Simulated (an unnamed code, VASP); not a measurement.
## Cross-check of GeCl2 between VASP and the unnamed code

Wanted: the spread between two codes on one cell, functional and k mesh. The cell is generated by rule, not measured, and may not be a known phase. The two relaxations start from unlike cells of this crystal (the structure described is the unnamed code's start), so only their ends are compared.

Calculated with the unnamed code; plane waves, with VASP 6.6.1 beside it; r2SCAN.

The structure was built from a prototype and need not be the compound's stable phase.

### Step 1. Set-up

The structure is orthorhombic, space group Amm2 (No. 38). Conventional cell: a = 3.945 Å, b = 8.939 Å, c = 8.939 Å, α = 90.00°, β = 90.00°, γ = 90.00°. Nearest to Ge lie 6 Cl at 2.56 to 2.78 Å. Nearest to Ge lie 6 Cl at 2.43 to 2.91 Å. Cl has 3 Ge at 2.67 Å nearest. Nearest to Cl lie 3 Ge at 2.43 to 2.78 Å. Nearest to Cl lie 3 Ge at 2.56 to 2.91 Å. Farther neighbours and most contacts between anions are not listed.

Coordinates:

```cif
data_structure
_symmetry_space_group_name_H-M 'P 1'
_symmetry_Int_Tables_number 1
_cell_length_a 6.3208
_cell_length_b 6.3208
_cell_length_c 3.9452
_cell_angle_alpha 90.000
_cell_angle_beta 90.000
_cell_angle_gamma 90.000
_cell_volume 157.62
loop_
_atom_site_label
_atom_site_type_symbol
_atom_site_fract_x
_atom_site_fract_y
_atom_site_fract_z
_atom_site_occupancy
Ge1 Ge 0.00232 0.99768 0.00000 1
Ge2 Ge 0.51133 0.48867 0.50000 1
Cl3 Cl 0.30033 0.29696 0.00000 1
Cl4 Cl 0.70304 0.69967 0.00000 1
Cl5 Cl 0.78298 0.21702 0.50000 1
Cl6 Cl 0.18569 0.81431 0.50000 1
```

### Step 2. VASP: relaxation of cell and atoms, r2SCAN

The relaxed volume is the usual yardstick between codes: in a stiff, nearly cubic crystal its relative difference is about their pressure difference at one cell divided by the bulk modulus.

Lines of VASP's logs that name or quote its potential files are left out.

Contents of INCAR:

```
SYSTEM = GeCl2
PREC = Accurate
ENCUT = 550
EDIFF = 1E-07
NELM = 120
ISMEAR = 0
SIGMA = 0.01
LREAL = .FALSE.
ALGO = Normal
METAGGA = R2SCAN
LASPH = .TRUE.
NBANDS = 34
LORBIT = 11
LWAVE = .FALSE.
LCHARG = .FALSE.
ISIF = 3
IBRION = 2
NSW = 80
EDIFFG = -0.005
GGA_COMPAT = .FALSE.
NELMIN = 4
EFERMI = MIDGAP
LMIXTAU = .TRUE.
KPAR = 2
```

Contents of POSCAR:

```
GeCl2
1.0
    6.4621778934     -0.1316709237      0.0000000000
   -0.1316709237      6.4621778934      0.0000000000
    0.0000000000      0.0000000000      3.9273960757
Ge Cl
2 4
Direct
    0.0021744141      0.9978255859      0.0000000000
    0.5200887921      0.4799112079      0.5000001267
    0.3045173276      0.2868696705      0.0000000000
    0.7131303295      0.6954826724      0.0000000000
    0.7721361709      0.2278639874      0.5000001267
    0.1736405822      0.8263594178      0.5000001267
```

Contents of KPOINTS:

```
Automatic mesh
0
Gamma
4 4 8
0 0 0
```

The projector-augmented-wave data sets are Ge_d and Cl (PBE family, release 64).

Started as:

```bash
$ mpirun -np 2 vasp_std
```

Numbers of over 12 decimals in the logs are rounded to 6 here.

What it wrote:

```text
[banner, memory and clock lines left out]
running    2 mpi-ranks, on    1 nodes
 distrk:  each k-point on    1 cores,    2 groups
 distr:  one band on    1 cores,    1 groups

 POSCAR found type information on POSCAR GeCl
 POSCAR found :  2 types and       6 ions
|                                                                             |
|               ----> ADVICE to this user running VASP <----                  |
|                                                                             |
|     You enforced a specific xc type in the INCAR file but a different       |
|     [... a line on the potential file left out ...]
|     I HOPE YOU KNOW WHAT YOU ARE DOING!                                     |
|                                                                             |

 LDA part: xc-table for (None), standard interpolation
 POSCAR, INCAR and KPOINTS ok, starting setup
 FFT: planning ... GRIDC
 FFT: planning ... GRID_SOFT
 FFT: planning ... GRID
 WAVECAR not read
 entering main loop
       N       E                     dE             d eps       ncg     rms          rms(c)
DAV:   1     0.582260889310E+03    0.58226E+03   -0.27407E+04  2950   0.297E+03
DAV:   2     0.514346469547E+02   -0.53083E+03   -0.51643E+03  2620   0.804E+02
DAV:   3    -0.605737378195E+02   -0.11201E+03   -0.11018E+03  2938   0.206E+02
DAV:   4    -0.676609962071E+02   -0.70873E+01   -0.70453E+01  2768   0.631E+01
DAV:   5    -0.678796195753E+02   -0.21862E+00   -0.21808E+00  3122   0.110E+01    0.890E+00
DAV:   6    -0.617558216467E+02    0.61238E+01   -0.28148E+00  3122   0.151E+01    0.638E+00
DAV:   7    -0.545034263793E+02    0.72524E+01   -0.23907E+00  2654   0.765E+00    0.176E+00
DAV:   8    -0.563874243911E+02   -0.18840E+01   -0.11190E+00  2808   0.581E+00    0.140E+00
DAV:   9    -0.567012700720E+02   -0.31385E+00   -0.25810E-01  2746   0.352E+00    0.117E+00
DAV:  10    -0.568197005331E+02   -0.11843E+00   -0.16500E-01  2662   0.337E+00    0.544E-01
DAV:  11    -0.566294354414E+02    0.19027E+00   -0.20993E-01  2380   0.377E+00    0.314E-01
DAV:  12    -0.567169828874E+02   -0.87547E-01   -0.21350E-02  2432   0.127E+00    0.176E-01
DAV:  13    -0.567330291438E+02   -0.16046E-01   -0.67114E-03  2560   0.657E-01    0.162E-01
DAV:  14    -0.567288250597E+02    0.42041E-02   -0.39778E-03  2434   0.553E-01    0.677E-02
DAV:  15    -0.567365860697E+02   -0.77610E-02   -0.23374E-03  2500   0.391E-01    0.791E-02
DAV:  16    -0.567370329112E+02   -0.44684E-03   -0.21210E-04  2420   0.126E-01    0.710E-02
DAV:  17    -0.567371012531E+02   -0.68342E-04   -0.72673E-05  2680   0.861E-02    0.413E-02
DAV:  18    -0.567371464882E+02   -0.45235E-04   -0.11682E-05  2422   0.380E-02    0.257E-02
DAV:  19    -0.567371377700E+02    0.87182E-05   -0.26258E-06  2476   0.150E-02    0.215E-02
DAV:  20    -0.567371512369E+02   -0.13467E-04   -0.25508E-06  2380   0.176E-02    0.120E-02
DAV:  21    -0.567371536138E+02   -0.23769E-05   -0.15999E-06  2142   0.107E-02    0.808E-03
DAV:  22    -0.567371543424E+02   -0.72854E-06   -0.22889E-07  2100   0.411E-03    0.490E-03
DAV:  23    -0.567371543940E+02   -0.51607E-07   -0.74340E-08  1492   0.270E-03
   1 F= -.56737154E+02 E0= -.56737154E+02  d E =-.567372E+02
 curvature:   0.00 expect dE= 0.000E+00 dE for cont linesearch  0.000E+00
 trial: gam= 0.00000 g(F)=  0.130E-04 g(S)=  0.243E-05 ort = 0.000E+00 (trialstep = 0.100E+01)
 search vector abs. value=  0.155E-04
 bond charge predicted
       N       E                     dE             d eps       ncg     rms          rms(c)
DAV:   1    -0.567371743026E+02   -0.19960E-04   -0.29140E-03  2932   0.341E-01    0.320E-02
DAV:   2    -0.567371660715E+02    0.82311E-05   -0.95368E-05  3300   0.790E-02    0.143E-02
DAV:   3    -0.567371620391E+02    0.40324E-05   -0.12895E-05  3196   0.284E-02    0.542E-03
DAV:   4    -0.567371630106E+02   -0.97150E-06   -0.27573E-06  2398   0.134E-02    0.256E-03
DAV:   5    -0.567371636160E+02   -0.60546E-06   -0.15126E-06  2380   0.980E-03    0.939E-04
DAV:   6    -0.567371644884E+02   -0.87237E-06   -0.64767E-07  2104   0.649E-03    0.562E-04
DAV:   7    -0.567371646995E+02   -0.21111E-06   -0.82666E-08  1368   0.221E-03    0.328E-04
DAV:   8    -0.567371648929E+02   -0.19336E-06   -0.20989E-08  1200   0.134E-03    0.100E-04
DAV:   9    -0.567371649650E+02   -0.72168E-07   -0.96192E-09  1190   0.784E-04
   2 F= -.56737165E+02 E0= -.56737165E+02  d E =-.105711E-04
 trial-energy change:   -0.000011  1 .order   -0.000011   -0.000015   -0.000006
 step:   1.6635(harm=  1.6635)  dis= 0.00080  next Energy=   -56.737167 (dE=-0.129E-04)
 bond charge predicted
       N       E                     dE             d eps       ncg     rms          rms(c)
DAV:   1    -0.567371716004E+02   -0.67076E-05   -0.12838E-03  2932   0.227E-01    0.213E-02
DAV:   2    -0.567371675315E+02    0.40689E-05   -0.41927E-05  3298   0.522E-02    0.947E-03
DAV:   3    -0.567371658061E+02    0.17254E-05   -0.56719E-06  3182   0.187E-02    0.363E-03
DAV:   4    -0.567371664764E+02   -0.67025E-06   -0.11645E-06  2126   0.878E-03    0.171E-03
DAV:   5    -0.567371668679E+02   -0.39155E-06   -0.63680E-07  2100   0.627E-03    0.637E-04
DAV:   6    -0.567371673531E+02   -0.48515E-06   -0.29110E-07  2048   0.431E-03    0.370E-04
DAV:   7    -0.567371674672E+02   -0.11417E-06   -0.38800E-08  1238   0.162E-03    0.221E-04
DAV:   8    -0.567371675929E+02   -0.12568E-06   -0.84683E-09  1190   0.836E-04    0.707E-05
DAV:   9    -0.567371676386E+02   -0.45732E-07   -0.39678E-09  1190   0.527E-04
   3 F= -.56737168E+02 E0= -.56737168E+02  d E =-.132447E-04
 curvature:  -0.83 expect dE=-0.115E-04 dE for cont linesearch -0.300E-07
 trial: gam= 0.84461 g(F)=  0.225E-05 g(S)=  0.116E-04 ort = 0.747E-06 (trialstep = 0.671E+00)
 search vector abs. value=  0.261E-04
 reached required accuracy - stopping structural energy minimisation
```

Hardware: 2 MPI ranks of Intel Xeon Platinum 8488C (Sapphire Rapids), shared host.

OUTCAR, selected parts (step 2):

```text
ion  position               nearest neighbor table
   1  0.002  0.998  0.000-   6 2.53   6 2.53   4 2.65   3 2.65
   2  0.520  0.480  0.500-   5 2.35   4 2.69   3 2.69   3 2.69   4 2.69
   3  0.305  0.287  0.000-   1 2.65   2 2.69   2 2.69
   4  0.713  0.695  0.000-   1 2.65   2 2.69   2 2.69
   5  0.772  0.228  0.500-   2 2.35
   6  0.174  0.826  0.500-   1 2.53   1 2.53

  LATTYP: Found a base centered orthorhombic cell.
 ALAT       =     8.9526888132
 B/A-ratio  =     1.0415988559
 C/A-ratio  =     0.4386834121

 Subroutine GETGRP returns: Found  4 space group operations
 (whereof  4 operations were pure point group operations)

The static configuration has the point symmetry C_2v.

 Found     35 irreducible k-points:

   k-points           NKPTS =     35   k-points in BZ     NKDIM =     35   number of bands    NBANDS=     34

   dimension x,y,z NGX =    50 NGY =   50 NGZ =   30
   dimension x,y,z NGXF=   100 NGYF=  100 NGZF=   60

   ENCUT  =  550.0 eV  40.42 Ry    6.36 a.u.  12.36 12.36  7.51*2*pi/ulx,y,z

   NELECT =      56.0000    total number of electrons

 k-points in reciprocal lattice and weights: Automatic mesh
   0.00000000  0.00000000  0.00000000       0.008
   0.25000000  0.00000000  0.00000000       0.031
   0.50000000  0.00000000  0.00000000       0.016
   0.25000000  0.25000000  0.00000000       0.016
   0.50000000  0.25000000  0.00000000       0.031
  -0.25000000  0.25000000  0.00000000       0.016
   0.50000000  0.50000000  0.00000000       0.008
   0.00000000  0.00000000  0.12500000       0.016
   0.25000000  0.00000000  0.12500000       0.062
[...]
-0.25000000  0.25000000  0.50000000       0.016
   0.50000000  0.50000000  0.50000000       0.008

 average (electrostatic) potential at core
       1 -83.2053       2 -82.9884       3 -97.0648       4 -97.0648       5 -97.1686
       6 -97.3306

 E-fermi :   2.2614

 k-point     1 :       0.0000    0.0000    0.0000
  band No.  band energies     occupation
    ...
     24      -1.0736      2.00000
     25      -0.9686      2.00000
     26      -0.8790      2.00000
     27      -0.5591      2.00000
     28       1.0172      2.00000
     29       3.4058      0.00000
     30       3.7442      0.00000
     31       4.3878      0.00000
     32       6.2038      0.00000
     33       6.3211      0.00000
    ...

 k-point     2 :       0.2500    0.0000    0.0000
  band No.  band energies     occupation
    ...
     24      -1.1118      2.00000
     25      -1.0875      2.00000
     26      -0.7334      2.00000
     27      -0.6636      2.00000
     28       0.6432      2.00000
     29       3.6304      0.00000
     30       4.0226      0.00000
     31       4.6249      0.00000
     32       5.8010      0.00000
     33       6.0349      0.00000
    ...

 k-point     3 :       0.5000    0.0000    0.0000
  band No.  band energies     occupation
    ...
     24      -1.1974      2.00000
     25      -1.1106      2.00000
     26      -0.8199      2.00000
     27      -0.3251      2.00000
     28      -0.0370      2.00000
     29       3.8830      0.00000
     30       4.4389      0.00000
     31       5.0816      0.00000
     32       5.3041      0.00000
     33       5.4866      0.00000
    ...

  Total        0.0239633      0.0239633      0.0107521     -0.0093089      0.0000000      0.0000000
  in kB        0.2342753      0.2342753      0.1051169     -0.0910075      0.0000000      0.0000000
  external PRESSURE =       0.1912225 kB  Pullay stress =       0.0000000 kB

  energy-cutoff  :      550.00
  volume of cell :      163.88
      direct lattice vectors                 reciprocal lattice vectors
     6.461639066 -0.132066520  0.000000000     0.154824171  0.003164381  0.000000000
    -0.132066520  6.461639066  0.000000000     0.003164381  0.154824171  0.000000000
     0.000000000  0.000000000  3.926696556     0.000000000  0.000000000  0.254666992

 POSITION                                       TOTAL-FORCE (eV/Angst)
 -----------------------------------------------------------------------------------
     -0.11807      6.44765      0.00000        -0.001693      0.001693      0.000000
      3.29804      3.03153      1.96335         0.002441     -0.002441      0.000000
      1.92971      1.81335      0.00000        -0.001519     -0.001883      0.000000
      4.51622      4.39987      0.00000         0.001883      0.001519      0.000000
      4.95894      1.37064      1.96335         0.001450     -0.001450      0.000000
      1.01266      5.31692      1.96335        -0.002562      0.002562      0.000000
 -----------------------------------------------------------------------------------
    total drift:                                0.000410     -0.001584     -0.001233

  FREE ENERGIE OF THE ION-ELECTRON SYSTEM (eV)
  ---------------------------------------------------
  free  energy   TOTEN  =       -56.7371676386 eV

  energy  without entropy=      -56.7371676386  energy(sigma->0) =      -56.73716764

 reached required accuracy - stopping structural energy minimisation

 total charge
# of ion       s       p       d       tot
------------------------------------------
    1        1.410   0.525  10.025  11.960
    2        1.398   0.560  10.031  11.989
    3        1.614   3.522   0.000   5.136
    4        1.614   3.522   0.000   5.136
    5        1.612   3.535   0.000   5.147
    6        1.615   3.515   0.000   5.130
--------------------------------------------------
tot          9.263  15.179  20.056  44.498

[... 3 further parts left out ...]
```

The run keeps the 4 symmetry operations of its start, so it cannot find a distortion of lower symmetry.

(Part 1 of 2 ends here.)

[Lines on the potential files, build, host, timing and source positions are cut from VASP's logs without a mark.]

[Logs are printed without paths, hosts, clocks, repeated set-up lines and the standing remarks that a program may print on its own settings, such as how far it seeks lower states.]

[Hosts, paths, dates, database ids (printed as entryN), source tags and the programs' standing remarks are cut or masked in the printed files.]

[VASP runs that did not converge can be left out without a line of their own.]
